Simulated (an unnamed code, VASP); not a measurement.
**Te2Mo in two plane-wave programs**

One calculation is typed for both programs; each brings its own data sets. How far apart do they land? The cell is taken from a series of runs on this material, whose earlier steps may have relaxed, scaled, displaced or heated it; both programs get it as it stands.

Main program and level: unnamed code; plane waves, with VASP 6.6.1 beside it; PBEsol.

## (1) The starting structure

The cell holds 3 atoms: 1 Mo and 2 Te. Cell: a = 3.430 Å, b = 3.430 Å, c = 30.424 Å, α = 90.0°, β = 90.0°, γ = 120.0°. Vacuum lies along c.

## (2) the unnamed code: zone-centre phonons, PBEsol

The unnamed code runs on its PAW soft_1 files.

Second derivatives magnify differences that forces hide, and they need a tight electronic threshold.

input.yaml reads:

```yaml
crystal:
  lattice:
    - [3.4296028271, 0.0, 0.0]
    - [-1.7148014135, 2.9701231731, 0.0]
    - [0.0, 0.0, 30.424]
  atoms:
    - { symbol: Mo, position: [0.0, 0.0, 0.328687878] }
    - { symbol: Te, position: [0.3333333333, 0.6666666667, 0.3899785126] }
    - { symbol: Te, position: [0.6666666667, 0.3333333333, 0.2673972434] }
  periodic: [true, true, false]
kpoints:
  mp_grid: { grid: [15, 15, 1] }
hamiltonian:
  xc: pbesol
  pseudopotentials: { kind: paw, paw: { folder: soft_1 }, xc_functional: pbe }
scf:
  occupations: { method: methfessel_paxton, width: 0.2 }
output:
  eigenvalues: true
phonons:
  method: dfpt
```

Started as:

```
$ dft run input.yaml --threads 4 --pin off --max-ram 16384MiB --backend cpu --events-out ev --progress --plain --runs-dir out
```

Numbers of over 12 decimals in the logs are rounded to 6 here.

The program printed:

```text
Warning: crystal.symmetry: narrowed to the stabiliser of the run's FFT grids — unitary ops 12 → 6. A phonons.method: dfpt run fills in the rows of the dynamical matrix that it does not solve by its symmetry operations, which is exact only for operations that map its FFT grids onto themselves: filled in by any other, the frequencies could depend on the order in which like atoms are typed, or, by more than the grids' own error, on where the crystal sits among the grids' points. Excluded: 6 operations. The run can therefore solve more perturbations, solve them on more k-points, or both, and cost more. [rest of the remark cut]
Engine: dft, aarch64-unknown-linux-gnu
Pseudopotentials: kind: paw
Pseudopotential: Mo, paw, valence charge 14, recommended cutoff 420 eV (normal), soft_1/Mo.paw
Pseudopotential: Te, paw, valence charge 16, recommended cutoff 420 eV (normal), soft_1/Te.paw
Functional definition: PBEsol
  exchange = pbesol_x
  correlation = pbesol_c
Crystal: 3 atoms, lattice volume = 309.909 Å³
Basis set: ecut = 420 eV, 6041 PW (Γ), exchange–correlation on 48×48×432 points (8 copies of the dense FFT grid, shifted against one another)
Bands: 28, of which v1, the nominal top of the filled ones, is band 23 counted from 1 (22 counted from 0)
Symmetry: 12 space group operations
k-points: 64 of 225 (irreducible under 2 space group operations, time reversal used)
Non-local potential: Mo, projectors of the file, l = 0: 3, l = 1: 2, l = 2: 2, l = 3: 1
Non-local potential: Te, projectors of the file, l = 0: 2, l = 1: 2, l = 2: 2, l = 3: 1
PAW form: soft (Blöchl's): semilocal exchange-correlation on the pseudo side does not see the compensation charge
PAW frozen core: Mo, regenerated for the run's functional, and the local potential with it (the file was generated under x = pbe(κ = 0.804, μ = 0.219515), c = pbe(β = 0.066725))
PAW frozen core: Te, regenerated for the run's functional, and the local potential with it (the file was generated under x = pbe(κ = 0.804, μ = 0.219515), c = pbe(β = 0.066725))
PAW one-centre angular grid: Mo, 590 points (default); XC on 64 Gauss nodes
PAW one-centre angular grid: Te, 590 points (default); XC on 64 Gauss nodes
Initial density: superposition of atomic densities (neutral atoms: chi_scale 0, normalization atom)
Initial wavefunctions: pseudopotential atomic-orbital guess
Functional: x = pbesol(κ = 0.804, μ = 0.123457), c = pbesol(β = 0.046)
SCF iter   1: F=—  HF=-18701.704690 eV  |F-HF|=—  |Δ(HF+E_count)|=         —  Δρ=2.37e-2  dr2=2.39e0  ethr=3.10e-3  ⟨swp⟩=15.9  Hψ=13888  notcnv=0
preconditioner: auto → LDOS  [metal: Δε(μ)=0.092 eV  Ē_g=7.747 eV  σ=0.200 eV  W_gap=0.35  n_scr=18 (ndim 8)  ℏωp=8.9 eV  f_vac=0.735  D(μ)=0.83/eV (n_scr^D=6)  β→1.0]
SCF iter   2: F=—  HF=-18701.601257 eV  |F-HF|=—  |Δ(HF+E_count)|=   1.03e-1  S|Δr|=    0.00e0  Δρ=2.32e-2  dr2=2.41e0  ethr=3.10e-3  ⟨swp⟩=4.3  Hψ=5086  notcnv=0  defer=7
SCF iter   3: F=—  HF=-18700.995772 eV  |F-HF|=—  |Δ(HF+E_count)|=   6.05e-1  S|Δr|=    0.00e0  Δρ=3.75e-3  dr2=8.30e-2  ethr=3.10e-3  ⟨swp⟩=3.7  Hψ=4750  notcnv=0  defer=7
SCF iter   4: F=—  HF=-18700.982091 eV  |F-HF|=—  |Δ(HF+E_count)|=   1.37e-2  S|Δr|=    0.00e0  Δρ=8.41e-4  dr2=7.02e-3  ethr=1.80e-4  ⟨swp⟩=2.5  Hψ=3068  notcnv=0  defer=3
SCF iter   5: F=—  HF=-18700.980510 eV  |F-HF|=—  |Δ(HF+E_count)|=   1.58e-3  S|Δr|=    0.00e0  Δρ=2.36e-4  dr2=2.78e-4  ethr=1.53e-5  ⟨swp⟩=4.1  Hψ=4433  notcnv=0  defer=3
SCF iter   6: F=—  HF=-18700.980544 eV  |F-HF|=—  |Δ(HF+E_count)|=   3.41e-5  S|Δr|=    0.00e0  Δρ=5.73e-5  dr2=5.75e-6  ethr=6.05e-7  ⟨swp⟩=3.5  Hψ=3597  notcnv=0  defer=3
SCF iter   7: F=—  HF=-18700.980552 eV  |F-HF|=—  |Δ(HF+E_count)|=   8.14e-6  S|Δr|=    0.00e0  Δρ=9.61e-6  dr2=1.88e-7  ethr=1.25e-8  ⟨swp⟩=3.5  Hψ=4083  notcnv=0  defer=3
SCF iter   8: F=—  HF=-18700.980546 eV  |F-HF|=—  |Δ(HF+E_count)|=   5.83e-6  S|Δr|=    0.00e0  Δρ=1.46e-6  dr2=5.47e-9  ethr=4.08e-10  ⟨swp⟩=4.2  Hψ=4389  notcnv=0  defer=3
SCF iter   9: F=—  HF=-18700.980546 eV  |F-HF|=—  |Δ(HF+E_count)|=   1.78e-8  S|Δr|=    0.00e0  Δρ=2.67e-7  dr2=6.48e-10  ethr=1.19e-11  ⟨swp⟩=3.6  Hψ=4199  notcnv=0  defer=3
SCF iter  10: F=-18700.980546 eV  HF=-18700.980546 eV  |F-HF|=9.46e-11  |Δ(HF+E_count)|=   1.92e-9  S|Δr|=    0.00e0  Δρ=3.85e-8  dr2=6.62e-12  ethr=1.00e-12  ⟨swp⟩=15.4  Hψ=16789  notcnv=0
SCF 1 converged in 10 iterations: F = -18700.980546 eV  dr2 = 6.62e-12
  greatest PAW one-centre occupation: 0.998 electrons in one spin orbital (limit 2), on the Mo atom at site 0 (counted from 0), in its partial waves of l = 0
DFPT response loops at Γ: preconditioner auto → none (partly filled bands, converged f_vac=0.740); β = 0.50; Broyden in place of MSR1
SCF converged after 10 iterations
Stability not checked: this state was not tested for a lower state beside it, because cold or Methfessel-Paxton smearing, or corrected tetrahedra, fill the levels in a way that the test cannot read (fill_not_monotonic; see scf.lower_state_search)
Free energy (F): -18700.980546 eV
Harris-Foulkes:  -18700.980546 eV  (|F-HF|=9.46e-11)
Internal energy: -18700.984876 eV  (E = F + TS)
E sigma→0 (E₀):  -18700.981629 eV
Entropy (-TS):   0.004330 eV (1.443 meV/atom)
Fermi energy:    -4.249291 eV
--- Per-component energies (eV) ---
  E_band       = -1363.139566
  E_kinetic    = 769.334088
  E_local      = -111371.442219  (includes V_loc(G=0)·N_el)
  E_nonlocal   = 289.089793
  E_hartree    = 55164.411683
  E_xc         = -418.583932
  E_vxc        = -423.474118  (∫ρ·V_xc dr)
  E_paw        = -12342.988021  (= ΣΔE_a)
  E_vpaw       = -955.470239  (= ΣTr[D̂ρ^β])
  E_aug_tail   = 0.000219  (compensation charges beyond the density's cutoff)
  E_ewald      = 49208.234589
  E_core_change = 0.958922  (= ΣΔE_core)
  E_smearing   = 0.004330  (= −TS)
  E_closure    = -0.000000  (closes the sum)
  Σ components = -18700.980546   (vs F -18700.980546, Δ=0.00e0)
--- Band table (eV; the first three rows and the last of 64) ---
  k-point 0: bands = [... 19 lower, -6.6415, -5.7441, -4.9755, -4.9755, -2.5249, -2.5249, -0.6729, -0.4329, ... 1 higher]
  k-point 1: bands = [... 19 lower, -6.4993, -5.7430, -5.0904, -5.0582, -2.8521, -2.5116, -0.9075 (-0.9075°), -0.5764, ... 1 higher]
  k-point 2: bands = [... 19 lower, -6.4120, -5.8560, -5.3922, -5.2339, -3.4042, -2.5361, -1.7817, -0.7862, ... 1 higher]
  k-point 63: bands = [... 19 lower, -7.8095, -7.5481, -6.7584, -4.4950, -4.1349, -3.0642, -2.8344, -1.1277, ... 1 higher]
  ° read free of the cell's end (the report's vacuum.weakly_bound_levels)
--- Phonons (Γ-DFPT): 6 representative perturbations + reference, on 64 of 225 k-points (Σ response iterations 27) ---
  ASR residual: 4.169e-5 → 0.000e0 eV/Å²; symmetrization residual: 2.523e-5 eV/Å²
  The last average, over the group as it would stand without the narrowing to the FFT grids, took up to 6.934e-6 eV/Å² of the zone centre's force constants
  ASR residual per site (eV/Å²): 1.43e-5 2.67e-5 4.17e-5
  Γ frequencies (cm⁻¹): 0.00 0.00 0.00 112.59 112.59 162.99 180.71 180.71 249.05
  non-analytic LO–TO correction: not included (Born effective charges unavailable; polar crystals: no LO–TO splitting at Γ)
```

It took 2.1 min on 4 threads of Arm Neoverse V1, shared host; peak memory 2 GiB.

In the SCF lines HF is the Harris–Foulkes energy and dr2 the Hartree energy of the density residual, in eV; the loop may stop once dr2 is under the threshold and the program's other checks hold. Hψ counts applications of the Hamiltonian.

(Continued in part 2 of 2.)

[Lines on the potential files, build, host, timing and source positions are cut from VASP's logs without a mark.]

[Logs are printed without paths, hosts, clocks, repeated set-up lines and the standing remarks that a program may print on its own settings, such as how far it seeks lower states.]

[Hosts, paths, dates, database ids (printed as entryN), source tags and the programs' standing remarks are cut or masked in the printed files.]

[VASP runs that did not converge can be left out without a line of their own.]
